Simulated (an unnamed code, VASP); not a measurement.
# Cross-check of SnPt between VASP and the unnamed code, part 2 of 2

Wanted: the spread between two codes on one cell, functional and k mesh. The cell is generated by rule, not measured, and may not be a known phase. The cell is taken from a series of runs on this material, whose earlier steps may have relaxed, scaled, displaced or heated it; both programs get it as it stands.

VASP 6.6.1 and the unnamed code.

So far: The starting structure; the unnamed code: zone-centre phonons, LDA.

## (3) VASP: zone-centre phonons, LDA

Level of this step: LDA; plane waves and PAW (Pt, Sn_d); invented cell (VASP).

The same cell, functional (in two slightly different forms), mesh and smearing now go to VASP, with its own data sets.

Lines of VASP's logs that name or quote its potential files are left out.

Input file INCAR:

```
SYSTEM = SnPt
PREC = Accurate
ENCUT = 500
EDIFF = 1E-08
NELM = 120
ISMEAR = 1
SIGMA = 0.15
LREAL = .FALSE.
ALGO = Normal
GGA = CA
NBANDS = 30
LASPH = .TRUE.
LORBIT = 11
LWAVE = .FALSE.
LCHARG = .FALSE.
ISIF = 2
IBRION = 8
GGA_COMPAT = .FALSE.
KPAR = 2
```

Input file POSCAR:

```
SnPt
1.0
    4.5527016667      0.0000030308      0.0000000000
   -2.2763534581      3.9427537838      0.0000000000
    0.0000000000      0.0000000000      5.2561365379
Pt Sn
2 2
Direct
    0.3333333333      0.6666666667      0.9375000000
    0.6666666667      0.3333333333      0.4375000000
    0.3333333333      0.6666666667      0.4375000000
    0.6666666667      0.3333333333      0.9375000000
```

Input file KPOINTS:

```
Automatic mesh
0
Gamma
10 10 8
0 0 0
```

The projector-augmented-wave data sets are Pt and Sn_d (LDA family, release 64).

Launch:

```sh
> mpirun -np 2 vasp_std
```

Numbers of over 12 decimals in the logs are rounded to 6 here.

What it wrote:

```text
[banner, memory and clock lines left out]
running    2 mpi-ranks, on    1 nodes
 distrk:  each k-point on    1 cores,    2 groups
 distr:  one band on    1 cores,    1 groups

 POSCAR found type information on POSCAR PtSn
 POSCAR found :  2 types and       4 ions
 LDA part: xc-table for (Slater(with rela. corr.)+CA(PZ))
 , standard interpolation
 POSCAR, INCAR and KPOINTS ok, starting setup
 FFT: planning ... GRIDC
 FFT: planning ... GRID_SOFT
 FFT: planning ... GRID
 WAVECAR not read
 entering main loop
       N       E                     dE             d eps       ncg     rms          rms(c)
DAV:   1     0.485633949706E+03    0.48563E+03   -0.23018E+04  4462   0.222E+03
DAV:   2     0.376996365094E+02   -0.44793E+03   -0.42750E+03  4366   0.597E+02
DAV:   3    -0.227973063169E+02   -0.60497E+02   -0.57828E+02  4836   0.175E+02
DAV:   4    -0.252496118793E+02   -0.24523E+01   -0.24420E+01  4808   0.393E+01
DAV:   5    -0.253267169005E+02   -0.77105E-01   -0.77086E-01  5516   0.715E+00    0.971E+00
DAV:   6    -0.248982167299E+02    0.42850E+00   -0.12230E+00  4746   0.738E+00    0.427E+00
DAV:   7    -0.248015486833E+02    0.96668E-01   -0.12604E-01  5452   0.367E+00    0.234E+00
DAV:   8    -0.247753515072E+02    0.26197E-01   -0.49651E-02  5634   0.161E+00    0.205E-01
DAV:   9    -0.247749180902E+02    0.43342E-03   -0.39382E-03  5238   0.746E-01    0.119E-01
DAV:  10    -0.247748867278E+02    0.31362E-04   -0.37596E-04  5540   0.191E-01    0.338E-02
DAV:  11    -0.247748893290E+02   -0.26012E-05   -0.22311E-05  5262   0.331E-02    0.103E-02
DAV:  12    -0.247748894003E+02   -0.71261E-07   -0.38367E-06  5436   0.210E-02    0.294E-03
DAV:  13    -0.247748894530E+02   -0.52756E-07   -0.28643E-07  5138   0.364E-03    0.483E-04
DAV:  14    -0.247748894613E+02   -0.82573E-08   -0.15657E-08  3720   0.116E-03
   1 F= -.24774889E+02 E0= -.24773817E+02  d E =-.321828E-02
 Linear response reoptimize wavefunctions to high precision
DAV:   1    -0.247748894607E+02    0.56116E-09   -0.33197E-09  2884   0.739E-04
DAV:   2    -0.247748894608E+02   -0.80036E-10   -0.81445E-10  2520   0.231E-04
 Linear response DOF=           4
 Linear response progress:
  Degree of freedom:   1/  4
       N       E                     dE             d eps       ncg     rms          rms(c)
RMM:   1    -0.262557276197E+00   -0.26256E+00   -0.23714E-01 28380   0.241E+00
RMM:   2    -0.262308528016E+00    0.24875E-03   -0.57571E-03 26422   0.480E-01    0.140E-01
RMM:   3    -0.262547950361E+00   -0.23942E-03   -0.25983E-04 28921   0.114E-01    0.817E-02
RMM:   4    -0.262937879831E+00   -0.38993E-03   -0.32475E-04 29711   0.881E-02    0.123E-02
RMM:   5    -0.262910429238E+00    0.27451E-04   -0.65278E-06 29403   0.180E-02    0.967E-03
RMM:   6    -0.262827320624E+00    0.83109E-04   -0.63859E-06 29901   0.104E-02    0.191E-03
RMM:   7    -0.262822490977E+00    0.48296E-05   -0.37561E-06 30810   0.259E-03    0.550E-04
RMM:   8    -0.262817580939E+00    0.49100E-05   -0.96393E-08 31503   0.932E-04    0.139E-04
RMM:   9    -0.262817078978E+00    0.50196E-06   -0.49600E-07 31414   0.222E-04    0.830E-05
RMM:  10    -0.262816506403E+00    0.57258E-06   -0.45714E-08 30389   0.999E-05    0.173E-05
RMM:  11    -0.262816603820E+00   -0.97417E-07    0.52236E-08 31901   0.346E-05    0.697E-06
RMM:  12    -0.262816628545E+00   -0.24725E-07   -0.20474E-09 30908   0.169E-05    0.137E-06
RMM:  13    -0.262816632865E+00   -0.43200E-08   -0.43830E-09 27589   0.103E-05    0.870E-07
 first order change of Fermi-energy  -0.18524E-04
 force on displaced ion       1 direction 1 :  -7.922  -0.000   0.000
 Linear response progress:
  Degree of freedom:   2/  4
       N       E                     dE             d eps       ncg     rms          rms(c)
RMM:   1    -0.267514390522E+00   -0.26751E+00   -0.23944E-01  9819   0.234E+00
RMM:   2    -0.266346101996E+00    0.11683E-02   -0.90594E-03  9943   0.448E-01    0.109E-01
RMM:   3    -0.266554043075E+00   -0.20794E-03   -0.25465E-04 10493   0.102E-01    0.636E-02
RMM:   4    -0.266820159233E+00   -0.26612E-03   -0.16102E-04 10476   0.696E-02    0.995E-03
RMM:   5    -0.266820970254E+00   -0.81102E-06   -0.21283E-06 10678   0.151E-02    0.670E-03
RMM:   6    -0.266800204706E+00    0.20766E-04   -0.18898E-06 10629   0.579E-03    0.839E-04
RMM:   7    -0.266794089816E+00    0.61149E-05   -0.39890E-07 10879   0.164E-03    0.368E-04
RMM:   8    -0.266792920095E+00    0.11697E-05   -0.10632E-07 10999   0.469E-04    0.231E-04
RMM:   9    -0.266791061550E+00    0.18585E-05    0.10335E-07 10989   0.163E-04    0.759E-05
RMM:  10    -0.266790229750E+00    0.83180E-06    0.16294E-08 11267   0.719E-05    0.111E-05
RMM:  11    -0.266790231443E+00   -0.16931E-08   -0.15778E-08 11936   0.298E-05    0.630E-06
 first order change of Fermi-energy  -0.73254E-05
 force on displaced ion       1 direction 3 :  -0.000   0.000  -8.856
 Linear response progress:
  Degree of freedom:   3/  4
       N       E                     dE             d eps       ncg     rms          rms(c)
RMM:   1    -0.214973474172E+00   -0.21497E+00    0.12010E+00 18304   0.140E+01
RMM:   2    -0.221956333336E+00   -0.69829E-02   -0.18429E-02 28263   0.900E-01    0.103E-01
RMM:   3    -0.222082499080E+00   -0.12617E-03   -0.15000E-03 29630   0.233E-01    0.511E-02
RMM:   4    -0.222014183202E+00    0.68316E-04   -0.22638E-04 32068   0.745E-02    0.205E-02
RMM:   5    -0.221978305153E+00    0.35878E-04   -0.43571E-05 31066   0.221E-02    0.453E-03
RMM:   6    -0.221970530839E+00    0.77743E-05   -0.17894E-05 32128   0.785E-03    0.160E-03
RMM:   7    -0.221971156058E+00   -0.62522E-06   -0.10703E-05 32068   0.272E-03    0.573E-04
RMM:   8    -0.221970432452E+00    0.72361E-06   -0.41483E-06 32533   0.111E-03    0.180E-04
RMM:   9    -0.221969941761E+00    0.49069E-06   -0.25649E-06 32060   0.467E-04    0.119E-04
RMM:  10    -0.221969203683E+00    0.73808E-06   -0.14618E-06 31667   0.253E-04    0.506E-05
RMM:  11    -0.221969162739E+00    0.40944E-07   -0.76083E-07 33237   0.108E-04    0.133E-05
RMM:  12    -0.221968983801E+00    0.17894E-06   -0.31237E-07 31654   0.584E-05    0.113E-05
RMM:  13    -0.221968967534E+00    0.16267E-07   -0.20208E-07 32851   0.304E-05    0.213E-06
RMM:  14    -0.221968947461E+00    0.20072E-07   -0.91311E-08 29801   0.176E-05    0.856E-07
RMM:  15    -0.221968936720E+00    0.10742E-07   -0.56538E-08 25128   0.124E-05    0.584E-07
RMM:  16    -0.221968928585E+00    0.81345E-08   -0.24398E-08 23431   0.975E-06    0.135E-07
 first order change of Fermi-energy   0.96765E-05
 force on displaced ion       3 direction 1 :  -8.429   0.000   0.000
 Linear response progress:
  Degree of freedom:   4/  4
       N       E                     dE             d eps       ncg     rms          rms(c)
RMM:   1    -0.222281262730E+00   -0.22228E+00    0.10930E+00  6831   0.132E+01
RMM:   2    -0.228316079123E+00   -0.60348E-02   -0.16652E-02 10297   0.863E-01    0.982E-02
RMM:   3    -0.228211817561E+00    0.10426E-03   -0.11802E-03 10710   0.241E-01    0.464E-02
RMM:   4    -0.228175791890E+00    0.36026E-04   -0.42917E-04 11613   0.850E-02    0.179E-02
RMM:   5    -0.228102400746E+00    0.73391E-04   -0.24288E-05 11076   0.267E-02    0.472E-03
RMM:   6    -0.228096571229E+00    0.58295E-05   -0.41598E-05 11532   0.974E-03    0.121E-03
RMM:   7    -0.228091330317E+00    0.52409E-05    0.26671E-05 11054   0.355E-03    0.544E-04
RMM:   8    -0.228093154130E+00   -0.18238E-05    0.38527E-06 11537   0.163E-03    0.272E-04
RMM:   9    -0.228092119917E+00    0.10342E-05    0.58296E-06 11598   0.782E-04    0.107E-04
RMM:  10    -0.228092277643E+00   -0.15773E-06    0.13931E-06 11690   0.402E-04    0.461E-05
RMM:  11    -0.228091832792E+00    0.44485E-06    0.23691E-06 11349   0.218E-04    0.115E-05
RMM:  12    -0.228091820306E+00    0.12485E-07    0.83250E-07 11802   0.121E-04    0.777E-06
RMM:  13    -0.228091821565E+00   -0.12583E-08    0.80142E-07 12074   0.685E-05    0.255E-06
RMM:  14    -0.228091843365E+00   -0.21800E-07    0.23084E-07 11417   0.422E-05    0.147E-06
RMM:  15    -0.228091832299E+00    0.11066E-07    0.14348E-08 11164   0.287E-05    0.747E-07
RMM:  16    -0.228091818475E+00    0.13824E-07    0.24757E-08  9763   0.202E-05    0.141E-07
RMM:  17    -0.228091813240E+00    0.52355E-08    0.29112E-08  7078   0.152E-05    0.222E-07
 first order change of Fermi-energy  -0.20134E-03
 force on displaced ion       3 direction 3 :  -0.000   0.000  -8.985
 Linear response finished
```

From OUTCAR (step 3):

```text
ion  position               nearest neighbor table
   1  0.333  0.667  0.938-   3 2.63   3 2.63   4 2.63   4 2.63   4 2.63
   2  0.667  0.333  0.438-   4 2.63   4 2.63   3 2.63   3 2.63   3 2.63
   3  0.333  0.667  0.438-   1 2.63   1 2.63   2 2.63   2 2.63   2 2.63   4 3.72   4 3.72   4 3.72
                             4 3.72   4 3.72   4 3.72
   4  0.667  0.333  0.938-   2 2.63   2 2.63   1 2.63   1 2.63   1 2.63   3 3.72   3 3.72   3 3.72
                             3 3.72   3 3.72   3 3.72

  LATTYP: Found a hexagonal cell.
 ALAT       =     4.5527016667
 C/A-ratio  =     1.1545093271

 Subroutine GETGRP returns: Found 24 space group operations
 (whereof  6 operations were pure point group operations)

The static configuration has the point symmetry C_3v.
 The point group associated with its full space group is D_6h.

 Found     70 irreducible k-points:

   k-points           NKPTS =     70   k-points in BZ     NKDIM =     70   number of bands    NBANDS=     30

   dimension x,y,z NGX =    36 NGY =   36 NGZ =   40
   dimension x,y,z NGXF=    72 NGYF=   72 NGZF=   80

   ENCUT  =  500.0 eV  36.75 Ry    6.06 a.u.   8.30  8.30  9.58*2*pi/ulx,y,z

   NELECT =      48.0000    total number of electrons

 k-points in reciprocal lattice and weights: Automatic mesh
   0.00000000  0.00000000  0.00000000       0.001
   0.10000000 -0.00000000  0.00000000       0.007
   0.20000000 -0.00000000  0.00000000       0.007
   0.30000000 -0.00000000  0.00000000       0.007
   0.40000000 -0.00000000  0.00000000       0.007
   0.50000000  0.00000000  0.00000000       0.004
   0.10000000  0.10000000  0.00000000       0.007
   0.20000000  0.10000000  0.00000000       0.015
   0.30000000  0.10000000  0.00000000       0.015
[...]
0.40000000  0.20000000  0.50000000       0.007
   0.30000000  0.30000000  0.50000000       0.007

 average (electrostatic) potential at core
       1 -66.6913       2 -66.6913       3 -99.3712       4 -99.3712

  Total        0.1909058      0.1909058      0.2327514     -0.0000000     -0.0000000     -0.0000000
  in kB        3.2418585      3.2418585      3.9524584     -0.0000000     -0.0000000     -0.0000000
  external PRESSURE =       3.4787251 kB  Pullay stress =       0.0000000 kB

  energy-cutoff  :      500.00
  volume of cell :       94.35
      direct lattice vectors                 reciprocal lattice vectors
     4.552701667  0.000003031  0.000000000     0.219649713  0.126815016  0.000000000
    -2.276353458  3.942753784  0.000000000    -0.000000169  0.253629740  0.000000000
     0.000000000  0.000000000  5.256136538     0.000000000  0.000000000  0.190253810

 POSITION                                       TOTAL-FORCE (eV/Angst)
 -----------------------------------------------------------------------------------
     -0.00000      2.62850      4.92763         0.000000     -0.000000     -0.000000
      2.27635      1.31425      2.29956        -0.000000     -0.000000      0.000000
     -0.00000      2.62850      2.29956        -0.000000      0.000000      0.000000
      2.27635      1.31425      4.92763         0.000000      0.000000      0.000000
 -----------------------------------------------------------------------------------
    total drift:                               -0.000000      0.000000      0.000000

 Eigenvectors and eigenvalues of the dynamical matrix
 ----------------------------------------------------

   1 f  =    6.109892 THz    38.389581 2PiTHz  203.804047 cm-1    25.268470 meV
             X         Y         Z           dx          dy          dz
     -0.000002  2.628504  4.927628    -0.000000   -0.000000    0.448659
      2.276350  1.314253  2.299560     0.000000    0.000000   -0.448659
     -0.000002  2.628504  2.299560    -0.000000   -0.000000   -0.546539
      2.276350  1.314253  4.927628     0.000000    0.000000    0.546539

   2 f  =    5.441511 THz    34.190023 2PiTHz  181.509275 cm-1    22.504272 meV
             X         Y         Z           dx          dy          dz
     -0.000002  2.628504  4.927628     0.424691   -0.003140   -0.000000
      2.276350  1.314253  2.299560    -0.424691    0.003140   -0.000000
     -0.000002  2.628504  2.299560     0.565341   -0.004180    0.000000
      2.276350  1.314253  4.927628    -0.565341    0.004180    0.000000

   3 f  =    5.441511 THz    34.190023 2PiTHz  181.509275 cm-1    22.504272 meV
             X         Y         Z           dx          dy          dz
     -0.000002  2.628504  4.927628     0.003140    0.424691    0.000000
      2.276350  1.314253  2.299560    -0.003140   -0.424691    0.000000
     -0.000002  2.628504  2.299560     0.004180    0.565341   -0.000000
      2.276350  1.314253  4.927628    -0.004180   -0.565341   -0.000000

   4 f  =    5.190554 THz    32.613210 2PiTHz  173.138233 cm-1    21.466395 meV
             X         Y         Z           dx          dy          dz
     -0.000002  2.628504  4.927628     0.000000   -0.000000   -0.435074
      2.276350  1.314253  2.299560     0.000000   -0.000000   -0.435074
     -0.000002  2.628504  2.299560    -0.000000    0.000000    0.557414
      2.276350  1.314253  4.927628    -0.000000    0.000000    0.557414

   5 f  =    5.106261 THz    32.083585 2PiTHz  170.326535 cm-1    21.117789 meV
             X         Y         Z           dx          dy          dz
     -0.000002  2.628504  4.927628    -0.435432    0.003220   -0.000000
      2.276350  1.314253  2.299560    -0.435432    0.003220   -0.000000
     -0.000002  2.628504  2.299560     0.557110   -0.004120    0.000000
      2.276350  1.314253  4.927628     0.557110   -0.004120    0.000000

   6 f  =    5.106261 THz    32.083585 2PiTHz  170.326535 cm-1    21.117789 meV
             X         Y         Z           dx          dy          dz
     -0.000002  2.628504  4.927628    -0.003220   -0.435432    0.000000
      2.276350  1.314253  2.299560    -0.003220   -0.435432    0.000000
     -0.000002  2.628504  2.299560     0.004120    0.557110   -0.000000
      2.276350  1.314253  4.927628     0.004120    0.557110   -0.000000

   7 f/i=    0.001439 THz     0.009044 2PiTHz    0.048016 cm-1     0.005953 meV
             X         Y         Z           dx          dy          dz
     -0.000002  2.628504  4.927628    -0.000000    0.000000   -0.557414
      2.276350  1.314253  2.299560    -0.000000    0.000000   -0.557414
     -0.000002  2.628504  2.299560    -0.000000    0.000000   -0.435074
      2.276350  1.314253  4.927628    -0.000000    0.000000   -0.435074

   8 f/i=    0.004801 THz     0.030164 2PiTHz    0.160138 cm-1     0.019855 meV
             X         Y         Z           dx          dy          dz
     -0.000002  2.628504  4.927628     0.026997   -0.556471   -0.000000
      2.276350  1.314253  2.299560     0.026997   -0.556471   -0.000000
     -0.000002  2.628504  2.299560     0.021101   -0.434932   -0.000000
      2.276350  1.314253  4.927628     0.021101   -0.434932   -0.000000

   9 f/i=    0.004801 THz     0.030164 2PiTHz    0.160138 cm-1     0.019855 meV
             X         Y         Z           dx          dy          dz
     -0.000002  2.628504  4.927628     0.556471    0.026997   -0.000000
      2.276350  1.314253  2.299560     0.556471    0.026997   -0.000000
     -0.000002  2.628504  2.299560     0.434932    0.021101   -0.000000
      2.276350  1.314253  4.927628     0.434932    0.021101   -0.000000

  10 f/i=    1.061897 THz     6.672098 2PiTHz   35.421086 cm-1     4.391653 meV
             X         Y         Z           dx          dy          dz
     -0.000002  2.628504  4.927628     0.004271    0.565340    0.000000
      2.276350  1.314253  2.299560    -0.004271   -0.565340    0.000000
     -0.000002  2.628504  2.299560    -0.003208   -0.424690    0.000000
      2.276350  1.314253  4.927628     0.003208    0.424690    0.000000

  11 f/i=    1.061897 THz     6.672098 2PiTHz   35.421086 cm-1     4.391653 meV
             X         Y         Z           dx          dy          dz
     -0.000002  2.628504  4.927628    -0.565340    0.004271    0.000000
      2.276350  1.314253  2.299560     0.565340   -0.004271    0.000000
     -0.000002  2.628504  2.299560     0.424690   -0.003208    0.000000
      2.276350  1.314253  4.927628    -0.424690    0.003208    0.000000

  12 f/i=    2.255745 THz    14.173265 2PiTHz   75.243559 cm-1     9.329008 meV
             X         Y         Z           dx          dy          dz
     -0.000002  2.628504  4.927628    -0.000000   -0.000000    0.546539
      2.276350  1.314253  2.299560     0.000000    0.000000   -0.546539
     -0.000002  2.628504  2.299560     0.000000    0.000000    0.448659
      2.276350  1.314253  4.927628    -0.000000   -0.000000   -0.448659

 ELASTIC MODULI CONTR FROM IONIC RELAXATION (kBar)
 Direction    XX          YY          ZZ          XY          YZ          ZX
 --------------------------------------------------------------------------------
 XX        -486.7238    486.7238     -0.0000      0.0000     -0.0000     -0.0000
 YY         486.7238   -486.7238      0.0000      0.0000      0.0000      0.0000
 ZZ          -0.0000      0.0000     -0.0000      0.0000     -0.0000     -0.0000
 XY           0.0000      0.0000      0.0000   -486.7238     -0.0000     -0.0000
 YZ          -0.0000      0.0000     -0.0000     -0.0000     -0.0000     -0.0000
 ZX          -0.0000      0.0000     -0.0000     -0.0000     -0.0000     -0.0000
 --------------------------------------------------------------------------------
```

## (4) Differences

Known differences besides the potentials themselves: the two LDA forms differ slightly; the data sets hold 64 valence electrons in the unnamed code (on its default PAW (the set named soft_2) files) and 48 in VASP; the cutoff is 420 eV in the unnamed code and 500 eV in VASP; VASP's log shows a relativistic correction to its local exchange, the unnamed code's none. Total energies have different zeros and are not compared.

Compared:

```csv
quantity,unnamed code,VASP,difference
"optical mode 1 (imaginary, printed as negative) (cm⁻¹)",-73.6,-75.2,+1.7
"optical mode 2 to 3 (imaginary, printed as negative) (cm⁻¹)",-32.9,-35.4,+2.5
optical mode 4 to 5 (cm⁻¹),168.9,170.3,-0.84 %
optical mode 6 (cm⁻¹),171.4,173.1,-0.99 %
optical mode 7 to 8 (cm⁻¹),180.2,181.5,-0.73 %
optical mode 9 (cm⁻¹),201.6,203.8,-1.06 %
```

Modes are paired by rising frequency, not by their patterns, so a pair may set unlike modes beside each other; they are those without the splitting of longitudinal modes.

## (5) What came out

| Property | Result |
| --- | --- |
| r.m.s. difference of the optical zone-centre modes, each program's sorted by frequency (zone-centre phonons, LDA) | 1.8 cm⁻¹ |
| difference in optical mode 9 (zone-centre phonons, LDA) | -1.1 % |

In words: The r.m.s. difference of the optical zone-centre modes, each program's sorted by frequency is 1.8 cm⁻¹ (zone-centre phonons, LDA). The data sets hold unlike numbers of valence electrons (64 in the unnamed code and 48 in VASP), so part of the differences may come from the potentials. Among the rows given in per cent, the largest difference of the zone-centre phonons, LDA pair is in optical mode 9, -1.1 %. Such differences can come from data sets, numerical settings and the points named under the comparisons, not from the functional's error against experiment.

[Lines on the potential files, build, host, timing and source positions are cut from VASP's logs without a mark.]

[Logs are printed without paths, hosts, clocks, repeated set-up lines and the standing remarks that a program may print on its own settings, such as how far it seeks lower states.]

[Hosts, paths, dates, database ids (printed as entryN), source tags and the programs' standing remarks are cut or masked in the printed files.]

[VASP runs that did not converge can be left out without a line of their own.]
